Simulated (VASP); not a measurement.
# TiSi3Ni3Sn in VASP: notebook

The runs below take TiSi3Ni3Sn through single point, with PBE.

Everything below comes from runs of VASP 6.6.1. Logs are shortened: lines on timing, memory, paths and dates and some standing lists are left out, and cuts for length are marked.

**1. The cell of the first run**

The cell holds a disordered packing, 16 atoms: a = 6.248 Å, b = 6.323 Å, c = 6.435 Å, α = 90.67°, β = 89.37°, γ = 91.20°.

**2. Single point, PBE**

INCAR reads:

```
SYSTEM = TiSi3Ni3Sn
  PREC = Accurate
  ENCUT = 520
  EDIFF = 1E-6
  ISMEAR = -1
  SIGMA = 0.0793
  LREAL = Auto
  LASPH = .TRUE.
  NELM = 100
  ALGO = Normal
  ISIF = 2
  LWAVE = .FALSE.
  LCHARG = .TRUE.
  GGA = PE
  LELF = .TRUE.
  LVHAR = .TRUE.
  ISYM = 0
  NBANDS = 82
```

KPOINTS reads:

```
Automatic mesh
0
Gamma
  1 1 1
  0.25 0.25 0.25
```

POSCAR reads:

```
TiSi3Ni3Sn
1.0
    6.2479670000     -0.0655450000      0.0346490000
   -0.0655450000      6.3227860000     -0.0372930000
    0.0346490000     -0.0372930000      6.4352010000
Si Ni Sn Ti
6 6 2 2
Direct
    0.5413086410      0.8950157878      0.3687345618
    0.2996347276      0.7620456564      0.7286903587
    0.7644165966      0.2649343100      0.8913806926
    0.9222130967      0.1340886560      0.5501412942
    0.2476303918      0.2107887006      0.2886845023
    0.0843570624      0.8103918804      0.0961642156
    0.9905527250      0.5719219271      0.7765847598
    0.4539282143      0.0520263772      0.0285019941
    0.3287434620      0.5928389930      0.3930655954
    0.8867332564      0.1057305000      0.1972057418
    0.0371254016      0.8226656084      0.4908751584
    0.1232070195      0.1050344856      0.8327828534
    0.7877589513      0.5343786289      0.3506570381
    0.3682794433      0.4683466708      0.9746305575
    0.7209580754      0.8217758118      0.8095192379
    0.4760813905      0.2036341833      0.6082537881
```

Potentials or basis: VASP PAW PBE potentials, release 64 (Si, Ni, Sn_d, Ti_sv).

The run is started by

```bash
cat potpaw_PBE.64/Si/POTCAR potpaw_PBE.64/Ni/POTCAR potpaw_PBE.64/Sn_d/POTCAR potpaw_PBE.64/Ti_sv/POTCAR > POTCAR
mpirun -np 1 vasp_std > vasp.out
```

OUTCAR:

```text
SYSTEM = TiSi3Ni3Sn
   PREC = Accurate
   ENCUT = 520
   EDIFF = 1E-6
   ISMEAR = -1
   LREAL = Auto
   LASPH = .TRUE.
   NELM = 100
   ISIF = 2
   GGA = PE
   ISYM = 0

 ion  position               nearest neighbor table
   1  0.541  0.895  0.369-   9 2.31   8 2.49  16 2.51  10 2.74  13 2.78   5 2.80   2 2.88   4 3.03

   2  0.300  0.762  0.729-   7 2.27  11 2.30   9 2.41  14 2.50  12 2.53  15 2.71   6 2.72   8 2.81
                             1 2.88
   3  0.764  0.265  0.891-  10 2.36   7 2.49   8 2.50  12 2.50   4 2.53  16 2.60  15 2.85  14 2.86
                            13 3.40
   4  0.922  0.134  0.550-  11 2.14  12 2.23  10 2.29   3 2.53   5 2.67  16 2.85  15 2.86  13 2.99
                             1 3.03
   5  0.248  0.211  0.289-   8 2.33  10 2.41  16 2.52   9 2.54   4 2.67  14 2.70   1 2.80   6 2.97
                            11 3.06  12 3.11
   6  0.084  0.810  0.096-  10 2.34  12 2.54  11 2.55   7 2.60   2 2.72   8 2.78   9 2.84  14 2.92
                            15 2.94   5 2.97  13 3.00
   7  0.991  0.572  0.777-   2 2.27  15 2.34  11 2.45   3 2.49   6 2.60  14 2.79  13 3.04
   8  0.454  0.052  0.029-   5 2.33  12 2.46   1 2.49   3 2.50  15 2.63  14 2.72   6 2.78   2 2.81
                            16 2.88  10 2.94
   9  0.329  0.593  0.393-   1 2.31   2 2.41  11 2.43   5 2.54  14 2.81   6 2.84  13 2.91  13 3.41

  10  0.887  0.106  0.197-   4 2.29   6 2.34   3 2.36   5 2.41   1 2.74  12 2.76  11 2.80   8 2.94
                            13 2.95
  11  0.037  0.823  0.491-   4 2.14   2 2.30   9 2.43   7 2.45  13 2.54   6 2.55  10 2.80  15 2.83
                            12 2.87   5 3.06
  12  0.123  0.105  0.833-   4 2.23   8 2.46   3 2.50   2 2.53   6 2.54  16 2.69  10 2.76  11 2.87
                            14 2.88   5 3.11
  13  0.788  0.534  0.351-  11 2.54   1 2.78   9 2.91  10 2.95   4 2.99   6 3.00   7 3.04  16 3.28
                             3 3.40   9 3.41  14 3.60
  14  0.368  0.468  0.975-   2 2.50   5 2.70   8 2.72   7 2.79   9 2.81   3 2.86  12 2.88   6 2.92
                            16 2.96  15 3.28  13 3.60
  15  0.721  0.822  0.810-   7 2.34   8 2.63   2 2.71  11 2.83   3 2.85   4 2.86   6 2.94  14 3.28

  16  0.476  0.204  0.608-   1 2.51   5 2.52   3 2.60  12 2.69   4 2.85   8 2.88  14 2.96  13 3.28

IMPORTANT INFORMATION: All symmetrisations will be switched off!
NOSYMM: (Re-)initialisation of all symmetry stuff for point group C_1.

----------------------------------------------------------------------------------------

                                     Primitive cell

  volume of cell :     254.1760

  direct lattice vectors                    reciprocal lattice vectors
     6.247967000 -0.065545000  0.034649000     0.160074144  0.001654378 -0.000852299
    -0.065545000  6.322786000 -0.037293000     0.001654378  0.158180633  0.000907774
[... 101 lines left out ...]
   NUPDOWN=      -1.0000    fix difference up-down
   EMIN   =  10.00;   EMAX   =-10.00  energy-range for DOS
   EFERMI =   0.00;   METHOD = LEGACY
   ISMEAR =    -1;   SIGMA  =   0.08  broadening in eV -4-tet -1-fermi 0-gaus
   EFERMI_NEDOS =   21; number of points for ismear=-14 and -15
   IALGO  =     38    algorithm
   IMIX   =      4    mixing-type and parameters
     AMIX     =   0.40;   BMIX     =  1.00
     AMIX_MAG =   1.60;   BMIX_MAG =  1.00
  volume/ion in A,a.u.               =      15.89       107.20
  Fermi-wavevector in a.u.,A,eV,Ry     =   1.329055  2.511550 24.033156  1.766387
  Thomas-Fermi vector in A             =   2.458246
   LORBIT       =      0    0 simple, 1 ext, 2 COOP (PROOUT), +10 PAW based schemes
   GGA     = PE    functional components
   LHFCALC =     F    Hartree Fock is set to
   AEXX    =    0.0000 exact exchange contribution
   IVDW    =     0    specifies the selected vdW correction
   LEPSILON=     F    determine dielectric tensor
   LRPA    =     F    only Hartree local field effects (RPA)
 non-spin polarized calculation
  energy-cutoff  :      520.00
  volume of cell :      254.18
 maximum number of plane-waves:      6840
 NGX is ok and might be reduce to    48
   NGX = 23   NGY = 23   NGZ = 23

 number of electron     135.9999966 magnetization

 Free energy of the ion-electron system (eV)
  ---------------------------------------------------
  ext. energy  EPLUGINS =         0.00000000
  ---------------------------------------------------
  free energy    TOTEN  =       -92.02320969 eV

  energy without entropy =      -91.95860685  energy(sigma->0) =      -91.99090827

 E-fermi :   8.3884     XC(G=0): -11.2830

 val. band max:        8.0954249006   @ k =   0.2500   0.2500   0.2500
 cond. band min:       8.6446372750   @ k =   0.2500   0.2500   0.2500
 fundamental gap:      0.5492123744
 Fermi energy:         8.3883896970

 k-point     1 :       0.2500    0.2500    0.2500
  band No.  band energies     occupation
      1     -49.2231      2.00000
      2     -48.6796      2.00000
      3     -25.5267      2.00000
      4     -25.4995      2.00000
      5     -25.3748      2.00000
      6     -25.0563      2.00000
[... 72 lines left out ...]
     79      10.4323      0.00000
     80      10.5712      0.00000
 [bands above 80 left out]

------------------------ aborting loop because EDIFF is reached ----------------------------------------

  FORCE on cell =-STRESS in cart. coord.  units (eV):
  Direction    XX          YY          ZZ          XY          YZ          ZX
  --------------------------------------------------------------------------------------
  -------------------------------------------------------------------------------------
  Total       -9.8547144     -9.0554232     -9.9208751     -9.7244555     -4.4834920     -5.5457790
  in kB      -62.1183706    -57.0801052    -62.5354096    -61.2972946    -28.2613183    -34.9573558
  external PRESSURE =     -60.5779618 kB  Pullay stress =       0.0000000 kB

 VOLUME and BASIS-vectors are now :
 -----------------------------------------------------------------------------
  energy-cutoff  :      520.00
  volume of cell :      254.18
      direct lattice vectors                 reciprocal lattice vectors
     6.247967000 -0.065545000  0.034649000     0.160074144  0.001654378 -0.000852299
    -0.065545000  6.322786000 -0.037293000     0.001654378  0.158180633  0.000907774
     0.034649000 -0.037293000  6.435201000    -0.000852299  0.000907774  0.155405151

 POSITION                                       TOTAL-FORCE (eV/Angst)
 -----------------------------------------------------------------------------------
      3.33619      5.60976      2.35826        -0.581280      0.646922     -0.632558
      1.84741      4.77144      4.67123         0.828105      2.211505     -1.024785
      4.78957      1.59178      5.75282         0.774678     -0.397259      0.207641
      5.77223      0.76685      3.56722        -0.566391      1.115554      0.328703
      1.54337      1.30577      1.85846        -0.693284     -0.260113      0.298079
      0.47728      5.11482      0.59154        -0.067605     -0.136574      0.145086
[... 8 lines left out ...]
      4.47871      5.11847      5.20375        -0.302302      0.775525      0.312902
      2.98227      1.23365      3.92314        -0.178395      0.090315      0.469847
 -----------------------------------------------------------------------------------
    total drift:                                0.000418     -0.025495      0.003811

  FREE ENERGIE OF THE ION-ELECTRON SYSTEM (eV)
  ---------------------------------------------------
  free  energy   TOTEN  =       -92.0232096947 eV

  energy  without entropy=      -91.9586068549  energy(sigma->0) =      -91.99090827
```

OSZICAR:

```text
N       E                     dE             d eps       ncg     rms          rms(c)
DAV:   1     0.144135079780E+04    0.14414E+04   -0.59168E+04   164   0.213E+03
DAV:   2     0.139037291757E+03   -0.13023E+04   -0.12736E+04   164   0.594E+02
DAV:   3    -0.776029073901E+02   -0.21664E+03   -0.20888E+03   180   0.227E+02
[... 14 lines left out ...]
DAV:  18    -0.920232757354E+02   -0.80743E-04   -0.75897E-04   256   0.305E-01    0.100E-01
DAV:  19    -0.920232068268E+02    0.68909E-04   -0.41446E-04   224   0.282E-01    0.351E-02
DAV:  20    -0.920232200808E+02   -0.13254E-04   -0.10905E-04   240   0.122E-01    0.400E-02
DAV:  21    -0.920232100112E+02    0.10070E-04   -0.63394E-05   224   0.103E-01    0.112E-02
DAV:  22    -0.920232096947E+02    0.31645E-06   -0.68788E-06   168   0.233E-02
   1 F= -.92023210E+02 E0= -.91990908E+02  d E =-.646028E-01
```

Run time: 2.6 min. Hardware: 1 thread of AMD EPYC 7R13, shared host; peak memory 0.3 GiB.

Results:

```
Free energy   : -92.0232 eV
Pressure      : -6.1 GPa
Largest force : 2.574 eV/Å
```

Forces on the atoms (eV/Å):
```
Si  -0.581  0.647 -0.633
Si   0.828  2.212 -1.025
Si   0.775 -0.397  0.208
Si  -0.566  1.116  0.329
Si  -0.693 -0.260  0.298
Si  -0.068 -0.137  0.145
Ni  -0.324 -1.350  0.243
Ni   0.346 -0.454 -0.368
Ni   0.762 -0.671 -0.512
Ni  -0.178 -0.262 -0.086
Ni   0.105 -0.015 -0.861
Ni   0.072 -0.042  0.620
Sn  -0.133 -0.655 -0.152
Sn   0.137 -0.596  1.011
Ti  -0.302  0.776  0.313
Ti  -0.178  0.090  0.470
```

Stress tensor (GPa, compression positive):
```
-6.21 -6.13 -3.50
-6.13 -5.71 -2.83
-3.50 -2.83 -6.25
```

Caveat: the k points lie up to 1.01 Å⁻¹ apart; the atoms stand as in a frame of molecular dynamics; spin-orbit coupling is left out, which moves the levels of the heavy elements.

**3. Single point, PBE**

INCAR reads:

```
SYSTEM = TiSi3Ni3Sn
PREC     = Accurate       ! precision mode
ENCUT    = 520            ! plane-wave cutoff, eV
EDIFF    = 1E-6           ! SCF threshold, eV
ISMEAR   = -1             ! smearing method
SIGMA    = 0.05           ! smearing width, eV
LREAL    = Auto         
LASPH    = .True.         ! aspherical terms in the spheres
NELM     = 80             ! most SCF steps
ALGO     = Normal         ! electronic algorithm
ISIF     = 2              ! what is computed and relaxed
LWAVE    = .False.        ! write WAVECAR
LCHARG   = .False.        ! write CHGCAR
GGA      = PE             ! functional
NBANDS   = 82             ! bands
ISYM     = 0
```

KPOINTS is that of step 2.

POSCAR reads:

```
TiSi3Ni3Sn
1.0
    6.2479670000     -0.0655450000      0.0346490000
   -0.0655450000      6.3227860000     -0.0372930000
    0.0346490000     -0.0372930000      6.4352010000
Si Ni Sn Ti
6 6 2 2
Direct
    0.4741570859      0.8986691007      0.3465739451
    0.3380205787      0.8138410057      0.7024095281
    0.7600845985      0.2493784835      0.9307923561
    0.9162405923      0.1403450637      0.5937525600
    0.2067283265      0.1912704466      0.2946422527
    0.0328920315      0.7914765676      0.1168866147
    0.9651204994      0.5279779584      0.7664661013
    0.4683792168      0.0576033919      0.0364144542
    0.3307074738      0.5765322868      0.3765599451
    0.8550896045      0.0931178686      0.2177488543
    0.0451817849      0.8305915815      0.5002113762
    0.1346365561      0.1059896484      0.8815357360
    0.7494921198      0.5239823216      0.3801953848
    0.3575498982      0.5028798936      0.9773239645
    0.7286587227      0.8252905277      0.8564464830
    0.4553540354      0.2143403641      0.6331770885
```

Potentials or basis: VASP PAW PBE potentials, release 64 (Si, Ni, Sn_d, Ti_sv).

The run is started by

```bash
cat potpaw_PBE.64/Si/POTCAR potpaw_PBE.64/Ni/POTCAR potpaw_PBE.64/Sn_d/POTCAR potpaw_PBE.64/Ti_sv/POTCAR > POTCAR
mpirun -np 1 vasp_std > vasp.out
```

Wall time 2.2 min (1 thread of AMD EPYC 7R13, shared host); peak memory 0.3 GiB.

Results (log left out):

```
Free energy   : -92.8673 eV
Pressure      : -6.7 GPa
Largest force : 1.219 eV/Å
```

Forces on the atoms (eV/Å):
```
Si   0.145  1.063  0.356
Si  -0.316 -0.108 -0.021
Si   0.345  0.863 -0.788
Si  -0.358  0.604 -0.004
Si   0.365  0.311 -0.024
Si   0.297 -0.623  0.169
Ni   0.364 -0.480 -0.049
Ni   0.049 -0.017  0.040
Ni  -0.149 -0.664  0.173
Ni  -0.032 -0.433  1.118
Ni  -0.408 -0.193 -0.547
Ni  -0.581  0.232 -0.085
Sn   0.563  0.073 -0.033
Sn  -0.217 -0.793  0.337
Ti  -0.187  0.214 -0.381
Ti   0.119 -0.048 -0.261
```

Stress tensor (GPa, compression positive):
```
-5.67 -4.99 -2.40
-4.99 -6.97 -3.80
-2.40 -3.80 -7.39
```

Levels at points of the mesh, in eV from the Fermi level:
```tsv
k point	band 65	band 66	band 67	band 68	band 69	band 70	band 71	band 72
(0.25, 0.25, 0.25)	-0.65	-0.56	-0.32	-0.16	0.16	0.58	0.73	0.84
```

Caveat: the k points lie up to 1.01 Å⁻¹ apart; the atoms stand as in a frame of molecular dynamics; spin-orbit coupling is left out, which moves the levels of the heavy elements. Spin polarisation is off, so any magnetic state and its effect on volume and gap are missing.
